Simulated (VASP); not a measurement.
**AgF in VASP 6.6.1, single-point calculation**

INCAR

```
SIGMA = 0.1
PREC = Accurate
ISMEAR = -5
EDIFF = 1E-7
ISIF = 2
METAGGA = R2SCAN
NELM = 120
LCHARG = .FALSE.
NBANDS = 16
LWAVE = .FALSE.
LASPH = .TRUE.
IBRION = -1
ALGO = Normal
LREAL = .FALSE.
NSW = 0
ENCUT = 520
ISYM = -1
```

KPOINTS

```
KPOINTS created by Atomic Simulation Environment
0
Gamma
4 4 4
0 0 0
```

POSCAR

```
Ag F
 1.0000000000000000
    -0.0000000000000000    2.6741814775763322    2.6741814775763322
     2.6741814775763322    0.0000000000000000    2.6741814775763322
     2.6741814775763322    2.6741814775763322    0.0000000000000000
 Ag  F
   1   1
Cartesian
 -0.0000000000000000  0.0000000000000000 -0.0000000000000000
  1.3370907387881659  1.3370907387881659  1.3370907387881659
```

The recommended PBE PAW datasets give the neutral cell 18 valence electrons.

Command

```
mpirun -np 1 vasp_std
```

Q: Predict the outcome of this run.

A: It converged. Results: gap between bands v and c on the k mesh 0.33 eV; least direct gap on the k mesh 0.33 eV; pressure 0.1 GPa. Band v is the last that the valence electrons fill when counted band by band, and c is the next.

OSZICAR

```
N       E                     dE             d eps       ncg     rms          rms(c)
DAV:   1     0.778753817654E+02    0.77875E+02   -0.94308E+03  2048   0.106E+03
DAV:   2    -0.299880016036E+02   -0.10786E+03   -0.99598E+02  2384   0.251E+02
DAV:   3    -0.328425064607E+02   -0.28545E+01   -0.28492E+01  2496   0.436E+01
DAV:   4    -0.328553535692E+02   -0.12847E-01   -0.12847E-01  2648   0.303E+00
DAV:   5    -0.328554988013E+02   -0.14523E-03   -0.14523E-03  2624   0.323E-01    0.556E+00
DAV:   6    -0.265250765061E+02    0.63304E+01   -0.36531E+00  2424   0.228E+01    0.645E+00
DAV:   7    -0.264525986260E+02    0.72478E-01   -0.43705E-01  2536   0.608E+00    0.334E+00
DAV:   8    -0.264448828021E+02    0.77158E-02   -0.50664E-02  2200   0.342E+00    0.108E+00
DAV:   9    -0.264450436623E+02   -0.16086E-03   -0.22767E-02  2584   0.147E+00    0.445E-01
DAV:  10    -0.264442228233E+02    0.82084E-03   -0.43832E-03  2080   0.755E-01    0.131E-01
DAV:  11    -0.264443910365E+02   -0.16821E-03   -0.17313E-03  2472   0.498E-01    0.118E-01
DAV:  12    -0.264442150566E+02    0.17598E-03   -0.52644E-04  2304   0.226E-01    0.248E-02
DAV:  13    -0.264442140621E+02    0.99455E-06   -0.16388E-05  2176   0.407E-02    0.118E-02
DAV:  14    -0.264442118627E+02    0.21994E-05   -0.47394E-06  2496   0.227E-02    0.199E-03
DAV:  15    -0.264442117927E+02    0.70007E-07   -0.36729E-07  2160   0.593E-03
   1 F= -.26444212E+02 E0= -.26444212E+02  d E =0.000000E+00
```

On sound settings r²SCAN gives a gap of 0.34 eV on its mesh and a pressure of 0.0 GPa for the intended cell.

The VASP run behind this (2 atoms in its input) took 1.8 min of wall time on one MPI rank of Intel Xeon Platinum 8488C. The host was shared with other jobs, which can slow a run.
